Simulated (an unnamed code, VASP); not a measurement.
# Cross-check of KH50O25F between VASP and the unnamed code, part 2 of 2

Aim: how closely do two programs agree when they are given the same cell, functional and k mesh? Of the first pair: The structure shown is frame 100 of the unnamed code's trajectory.

VASP 6.6.1 and the unnamed code.

So far. Step 3 (VASP: single point, PBE with D4, pair 1): The run ends at a pressure of -0.82 GPa, with forces up to 3.2 eV/Å.

## (6) VASP: single point, PBE with D4, pair 2

Level of this step: VASP Kohn-Sham DFT of a periodic cell, PBE with D4, VASP PAW PBE potentials, recommended; plane waves and PAW (O, H, K_sv, F) (VASP).

The same cell, functional and mesh now go to VASP, with its own data sets.

Input file INCAR:

```
ALGO     = Normal         # electronic algorithm
EDIFF    = 1E-7           # SCF threshold, eV
ENCUT    = 520            # plane-wave cutoff, eV
GGA      = PE             # functional
ISIF     = 2              # what is computed and relaxed
ISMEAR   = 0              # smearing method
IVDW     = 13             # dispersion correction
LASPH    = True           # aspherical terms in the spheres
LCHARG   = False          # write CHGCAR
LREAL    = Auto         
LWAVE    = False          # write WAVECAR
NBANDS   = 152            # bands
NELM     = 60             # most SCF steps
PREC     = Accurate       # precision mode
SIGMA    = 0.01           # smearing width, eV
```

Input file POSCAR:

```
KH50O25F
1.0
    9.3420000000      0.0000000000      0.0000000000
    0.0000000000      9.3420000000      0.0000000000
    0.0000000000      0.0000000000      9.3420000000
O H K F
25 50 1 1
Direct
    0.2008456433      0.2027403126      0.1647291800
    0.5294369514      0.1860843502      0.9189681010
    0.4789766645      0.9101905374      0.8152322843
    0.5112181546      0.5777991865      0.1837186898
    0.4290622993      0.1518946692      0.5619674588
    0.1374759152      0.0709805181      0.8583172768
    0.9430207664      0.0877328195      0.2329907943
    0.4440697923      0.8765360736      0.5126739456
    0.8057589381      0.5138193106      0.1251980304
    0.8575037465      0.8597088418      0.5026546778
    0.5108113894      0.1452151574      0.2105544851
    0.4703917791      0.4597195461      0.4669663884
    0.9452900878      0.5037786341      0.3834189681
    0.0856347677      0.5828516378      0.8057910512
    0.8717512310      0.1379576108      0.9399807322
    0.2259687433      0.8290944123      0.8824555770
    0.1590772854      0.8896917148      0.4313209163
    0.1805073860      0.4594519375      0.5278634125
    0.1418432884      0.7723720831      0.1649111539
    0.8674052665      0.4054378077      0.8536715907
    0.6089167202      0.4174052665      0.7374973239
    0.5605223721      0.8675016057      0.1289659602
    0.2163562406      0.4995718262      0.0809141511
    0.8646007279      0.8076750161      0.0678976665
    0.7909869407      0.8857204025      0.8078355812
    0.1981695568      0.3118068936      0.1532005994
    0.2092378506      0.1666024406      0.0618818240
    0.4884821237      0.0981374438      0.8701455791
    0.6332905159      0.1672875187      0.9165489189
    0.3797580818      0.8746628131      0.8464461571
    0.4809462642      0.8739670306      0.7182080925
    0.5440269750      0.6767394562      0.1828302291
    0.5948619139      0.5239028045      0.1426675230
    0.3276921430      0.1595589809      0.5710661529
    0.4563797902      0.2306251338      0.5002462000
    0.1284200385      0.0952258617      0.7537037037
    0.0443909227      0.0947334618      0.9038321559
    1.0464675658      0.1376685934      0.2181331621
    0.8862556198      0.1065082423      0.1430314708
    0.5038856776      0.8509098694      0.4315242989
    0.4564440163      0.9842753158      0.5151359452
    0.8149753800      0.6137336759      0.0973881396
    0.8344358810      0.4671697709      0.0374866196
    0.8439092271      0.8433526012      0.6043459645
    0.9625990152      0.8522586170      0.4911046885
    0.4091843288      0.1435024620      0.2421644188
    0.5030079212      0.1871547848      0.1144936844
    0.5025155213      0.5053735817      0.3722543353
    0.3706700921      0.4877007065      0.4819738814
    0.8807642903      0.5670306144      0.4295654036
    0.9173303361      0.5039820167      0.2757011347
    0.1346071505      0.5441340184      0.8876043674
    0.1245878827      0.5334510811      0.7199957183
    0.8529651038      0.2275850996      0.8896060801
    0.8207450225      0.0556625990      0.8874545065
    0.1747484479      0.9251338043      0.8570969814
    0.1790944123      0.7490687219      0.8335902376
    0.1599015200      0.9864161850      0.4767394562
    0.2551916078      0.8545600514      0.4564868337
    0.1019374866      0.4889638193      0.4650717191
    0.1654998930      0.3588203811      0.5393705845
    0.1685506316      0.8117533719      0.0647934061
    0.1823378292      0.8316420467      0.2412438450
    0.9401520017      0.4775422822      0.8271248127
    0.7792656819      0.4335581246      0.8032327125
    0.5431385142      0.3677478056      0.8032220081
    0.5505673303      0.4466923571      0.6513808606
    0.5418861058      0.9628559195      0.1592699636
    0.5268357953      0.8564975380      0.0330764290
    0.3204667095      0.5203382573      0.0576643117
    0.1735067437      0.5849603939      0.1313744380
    0.7872511240      0.8519160779      0.1212909441
    0.9557910512      0.8092164419      0.1227574395
    0.8231963177      0.8409013059      0.8986619568
    0.6884178977      0.8722650396      0.8285377863
    0.8468315136      0.1986619568      0.4775315778
    0.1350353243      0.1699529009      0.5795011775
```

Input file KPOINTS:

```
k-points
0
Gamma
  1 1 1
```

PAW data sets: O, H, K_sv and F (PBE family, release 64).

Run with:

```sh
mpirun -np 1 vasp_gam > vasp.out
```

The log of the run:

```text
[... set-up lines as in an earlier step ...]
 entering main loop
N       E                     dE             d eps       ncg     rms          rms(c)
DAV:   1     0.194781094038E+04    0.19478E+04   -0.11809E+05   312   0.133E+03
DAV:   2    -0.192055417252E+03   -0.21399E+04   -0.20586E+04   384   0.334E+02
DAV:   3    -0.407733469250E+03   -0.21568E+03   -0.21429E+03   392   0.113E+02
DAV:   4    -0.411729789096E+03   -0.39963E+01   -0.39853E+01   368   0.170E+01
[...]
DAV:  18    -0.374586354929E+03    0.33058E-06   -0.10272E-05   344   0.928E-03    0.351E-03
DAV:  19    -0.374586354839E+03    0.90373E-07   -0.13529E-06   376   0.458E-03    0.128E-03
DAV:  20    -0.374586354844E+03   -0.50768E-08   -0.34296E-07   360   0.199E-03
   1 F= -.37691146E+03 E0= -.37691146E+03  d E =-.933252E-23
```

From OUTCAR (step 6):

```text
  Edisp (eV):   -2.32511

 POSITION                                       TOTAL-FORCE (eV/Angst)
 -----------------------------------------------------------------------------------
      1.87630      1.89400      1.53890         0.213282      0.696791     -1.613469
      4.94600      1.73840      8.58500         0.065319     -0.576816     -0.322712
      4.47460      8.50300      7.61590        -0.152571     -0.053392      0.955614
      4.77580      5.39780      1.71630         0.623255     -1.200313     -0.326206
      4.00830      1.41900      5.24990         1.726274     -0.406518     -0.108139
      1.28430      0.66310      8.01840         0.084973      0.515718     -0.501101
      8.80970      0.81960      2.17660         1.142055      1.238164     -0.715284
      4.14850      8.18860      4.78940         0.373191      0.292983     -0.258603
      7.52740      4.80010      1.16960        -0.254519     -0.062322      0.864490
      8.01080      8.03140      4.69580         0.461248     -0.061465     -0.236074
      4.77200      1.35660      1.96700        -0.763403     -0.253479      0.660554
      4.39440      4.29470      4.36240         1.190122      0.401920     -1.039310
      8.83090      4.70630      3.58190         0.297942     -1.140125     -2.077988
      0.80000      5.44500      7.52770        -0.385819      0.239179     -1.214762
[...]
-----------------------------------------------------------------------------------
    total drift:                                0.005636     -0.009364      0.002161

  FREE ENERGIE OF THE ION-ELECTRON SYSTEM (eV)
  ---------------------------------------------------
  free  energy   TOTEN  =      -376.9114606246 eV

  energy  without entropy=     -376.9114606246  energy(sigma->0) =     -376.91146062
```

The run ends at a pressure of -0.78 GPa, with forces up to 2.5 eV/Å.

## (7) Differences

Forces on 9 of the 77 atoms, those with the largest forces and the largest differences (eV/Å; atoms numbered as in POSCAR):

```
atom         unnamed x, y, z            VASP x, y, z
 O13   0.210, -1.078, -2.056   0.298, -1.140, -2.078
 O15  -1.083, -1.631, -0.206  -1.053, -1.669, -0.164
 O19   -0.173, 0.104, -1.864   -0.197, 0.067, -1.883
 O22    1.030, -2.001, 0.416    1.069, -2.080, 0.461
 H34    -1.895, 0.195, 0.188    -2.027, 0.176, 0.232
 H38  -2.324, -1.080, -0.142  -2.241, -1.058, -0.129
 H50    -0.756, 1.014, 0.363    -0.838, 1.103, 0.461
 H68    -0.432, 1.931, 0.476    -0.435, 2.058, 0.564
 H69   -0.356, 0.168, -0.904   -0.389, 0.116, -1.034
```

The forces differ by 57 meV/Å r.m.s., which is 8.6 % of the r.m.s. force of 0.666 eV/Å (both taken over all components).

## (8) the unnamed code: dynamics, PBE with D4

One frame of this run of dynamics is then solved in both programs, so the motion causes no difference.

The structure compared here is frame 300 of the unnamed code's trajectory.

This is the run of step 2 again, met here at its other cell.

## (9) VASP: single point, PBE with D4, pair 3

The same cell, functional and mesh now go to VASP, with its own data sets.

Input file INCAR:

```
SYSTEM = KH50O25F
  PREC = Accurate
  ENCUT = 520
  EDIFF = 1E-6
  ISMEAR = 0
  SIGMA = 0.01
  LREAL = Auto
  LASPH = .True.
  NELM = 100
  ALGO = Normal
  ISIF = 2
  LWAVE = .False.
  LCHARG = .False.
  GGA = PE
  IVDW = 13
  NBANDS = 152
```

Input file POSCAR:

```
KH50O25F
1.0
    9.3420000000      0.0000000000      0.0000000000
    0.0000000000      9.3420000000      0.0000000000
    0.0000000000      0.0000000000      9.3420000000
O H K F
25 50 1 1
Direct
    0.2133055020      0.2089274245      0.1406765147
    0.5277670734      0.2023656605      0.9251445087
    0.4856882894      0.9204774138      0.8147827018
    0.5017019910      0.5793513166      0.1671590666
    0.4307535860      0.1656176408      0.5668165275
    0.1245557696      0.0983408264      0.8564440163
    0.9361913937      0.0941019054      0.2358809677
    0.4516698780      0.8897987583      0.5305394990
    0.7896488975      0.5331513595      0.1277777778
    0.8632519803      0.8749839435      0.5236459002
    0.5101584243      0.1535217298      0.2215264397
    0.4904517234      0.4774994648      0.4595910940
    0.9431599229      0.5485656176      0.3840826376
    0.0891029758      0.5777777778      0.8003639478
    0.8547099122      0.1437272533      0.9549668165
    0.2445836009      0.8239884393      0.8844786984
    0.1445943053      0.9008135303      0.4413080711
    0.1927531578      0.4484585742      0.5266966388
    0.1290515949      0.7847356027      0.1729929351
    0.8423249839      0.4040355384      0.8378719760
    0.5937700706      0.4264825519      0.7244487262
    0.5596446157      0.8865339328      0.1150824235
    0.2216763006      0.5150289017      0.0924427317
    0.8636908585      0.8000963391      0.0626097195
    0.7794690644      0.9168593449      0.8093020766
    0.1915649754      0.3177049882      0.1212588311
    0.2232926568      0.1695675444      0.0379469064
    0.5168058232      0.1033611646      0.8872297153
    0.6332798116      0.2025262256      0.9339434811
    0.4023121387      0.8700278313      0.8526653821
    0.4812245772      0.9178013273      0.7090879897
    0.5044637123      0.6813744380      0.1572147292
    0.6040569471      0.5501070435      0.1400235496
    0.3203168486      0.1695889531      0.5540890602
    0.4566795119      0.2537144080      0.5169877970
    0.1277028474      0.1230036395      0.7516698780
    0.0275529865      0.1020338257      0.8864590024
    1.0404945408      0.1283451081      0.2048918861
    0.8753800043      0.1215906658      0.1427745665
    0.5078891030      0.8211624920      0.4745236566
    0.4675123100      0.9899593235      0.5105330764
    0.8081138942      0.6265146650      0.0869299936
    0.8199421965      0.4700064226      0.0474737744
    0.8572254335      0.8740205523      0.6319096553
    0.9660672233      0.8754763434      0.5009955042
    0.4090130593      0.1826268465      0.2286983515
    0.5330122030      0.1929244273      0.1258938129
    0.5166131449      0.5041853993      0.3607899807
    0.3881288803      0.5083172768      0.4726075787
    0.8886640976      0.6361699850      0.4309355598
    0.8942838793      0.5411796189      0.2872190109
    0.1338043246      0.5396060801      0.8887283237
    0.1331299508      0.5205309356      0.7181010490
    0.8693534575      0.2395525583      0.9037037037
    0.8196210662      0.0624598587      0.8895204453
    0.1909976450      0.9113144937      0.8689359880
    0.2005138086      0.7429458360      0.8337936202
    0.1596553201      1.0058766859      0.4433633055
    0.2379469064      0.8640762149      0.4719332049
    0.1292121601      0.4712160137      0.4524619996
    0.1754763434      0.3454078356      0.5361699850
    0.1755405695      0.8167415971      0.0838471419
    0.1376900021      0.8593341897      0.2439199315
    0.9225112396      0.4643866410      0.8113466067
    0.7542710340      0.4359558981      0.7885249411
    0.5298008992      0.3460393920      0.7480946264
    0.5688717619      0.4911796189      0.6433418968
    0.5401627061      0.9909976450      0.1415863841
    0.5508777564      0.8844894027      0.0137015628
    0.3252943695      0.5309034468      0.0905801756
    0.1933097838      0.5909976450      0.1655641190
    0.8128773282      0.8522800257      0.1384500107
    0.9642474845      0.7884714194      0.1002033826
    0.8158317277      0.8552023121      0.8917576536
    0.6762042389      0.9129308499      0.7989295654
    0.8420252623      0.2009419824      0.4818133162
    0.1488974524      0.1641618497      0.5655748234
```

Input file KPOINTS:

```
Automatic mesh
0
Gamma
  1 1 1
  0 0 0
```

Run with:

```sh
mpirun -np 1 vasp_gam > vasp.out
```

The log of the run:

```text
[... set-up lines as in an earlier step ...]
 entering main loop
N       E                     dE             d eps       ncg     rms          rms(c)
DAV:   1     0.192002227656E+04    0.19200E+04   -0.11816E+05   312   0.133E+03
DAV:   2    -0.194769003377E+03   -0.21148E+04   -0.20411E+04   384   0.333E+02
DAV:   3    -0.406330661799E+03   -0.21156E+03   -0.21026E+03   384   0.113E+02
DAV:   4    -0.410808494433E+03   -0.44778E+01   -0.44655E+01   376   0.171E+01
[...]
DAV:  16    -0.374143695463E+03    0.63945E-05   -0.12516E-04   384   0.465E-02    0.129E-02
DAV:  17    -0.374143694141E+03    0.13217E-05   -0.23630E-05   352   0.164E-02    0.777E-03
DAV:  18    -0.374143693550E+03    0.59116E-06   -0.64874E-06   368   0.791E-03
   1 F= -.37647335E+03 E0= -.37647335E+03  d E =-.394957E-62
```

Parts of OUTCAR (step 9):

```text
  Edisp (eV):   -2.32966

 POSITION                                       TOTAL-FORCE (eV/Angst)
 -----------------------------------------------------------------------------------
      1.99270      1.95180      1.31420        -0.429763      1.251459     -1.981527
      4.93040      1.89050      8.64270         0.970546     -0.440282     -0.103891
      4.53730      8.59910      7.61170         1.881472      0.969572      0.010337
      4.68690      5.41230      1.56160         1.126228     -1.430179     -0.140970
      4.02410      1.54720      5.29520        -1.265173      0.331668     -0.456116
      1.16360      0.91870      8.00090         2.102002     -0.321603     -1.135110
      8.74590      0.87910      2.20360         0.719871      1.472913     -2.464644
      4.21950      8.31250      4.95630        -0.431191     -2.024299      0.333065
      7.37690      4.98070      1.19370        -0.085873     -1.724087     -0.286862
      8.06450      8.17410      4.89190        -0.304245     -0.093628      1.107431
      4.76590      1.43420      2.06950         0.122542      0.284841     -0.172965
      4.58180      4.46080      4.29350        -0.648534      0.464690      0.093034
      8.81100      5.12470      3.58810        -1.977566      1.911630      0.300726
      0.83240      5.39760      7.47700         0.758490     -0.975526     -0.689319
[...]
-----------------------------------------------------------------------------------
    total drift:                               -0.003548      0.005141     -0.025025

  FREE ENERGIE OF THE ION-ELECTRON SYSTEM (eV)
  ---------------------------------------------------
  free  energy   TOTEN  =      -376.4733488489 eV

  energy  without entropy=     -376.4733488489  energy(sigma->0) =     -376.47334885
```

The run ends at a pressure of -1.42 GPa, with forces up to 3.0 eV/Å.

## (10) Differences

Forces on 9 of the 77 atoms, those with the largest forces and the largest differences (eV/Å; atoms numbered as in POSCAR):

```
atom         unnamed x, y, z            VASP x, y, z
  O1   -0.430, 1.282, -2.030   -0.430, 1.251, -1.982
  O6   2.006, -0.303, -1.124   2.102, -0.322, -1.135
  O7    0.734, 1.501, -2.515    0.720, 1.473, -2.465
 O13    -2.028, 1.946, 0.275    -1.978, 1.912, 0.301
 H37    -1.535, 0.180, 0.574    -1.667, 0.177, 0.657
 H39    1.776, -0.716, 1.885    1.715, -0.706, 1.818
 H50   1.563, -2.081, -1.079   1.542, -2.022, -1.024
 H60   -1.599, 1.113, -1.470   -1.713, 1.203, -1.605
 H69  -0.057, -0.030, -1.146  -0.064, -0.067, -1.300
```

The forces differ by 56 meV/Å r.m.s., which is 7.2 % of the r.m.s. force of 0.778 eV/Å (both taken over all components).

## (11) Results

| Quantity | Value |
| --- | --- |
| r.m.s. force difference (single point, PBE with D4, pair 1) | 8.7 % of the r.m.s. force |
| r.m.s. force difference (single point, PBE with D4, pair 2) | 8.6 % of the r.m.s. force |
| r.m.s. force difference (single point, PBE with D4, pair 3) | 7.2 % of the r.m.s. force |

What this shows: The r.m.s. force difference is 8.7 % of the r.m.s. force (single point, PBE with D4, pair 1), beyond the 3 % picked in this series as the mark of a large difference. What causes the difference of the single point, PBE with D4, pair 1 pair stays open here. What causes the difference of the single point, PBE with D4, pair 2 pair stays open here. What causes the difference of the single point, PBE with D4, pair 3 pair stays open here. How closely two codes agree says nothing of how well the functional describes the real material.

[Lines on the potential files, build, host, timing and source positions are cut from VASP's logs without a mark.]

[Logs are printed without paths, hosts, clocks, repeated set-up lines and the standing remarks that a program may print on its own settings, such as how far it seeks lower states.]

[Hosts, paths, dates, database ids (printed as entryN), source tags and the programs' standing remarks are cut or masked in the printed files.]

[VASP runs that did not converge can be left out without a line of their own.]
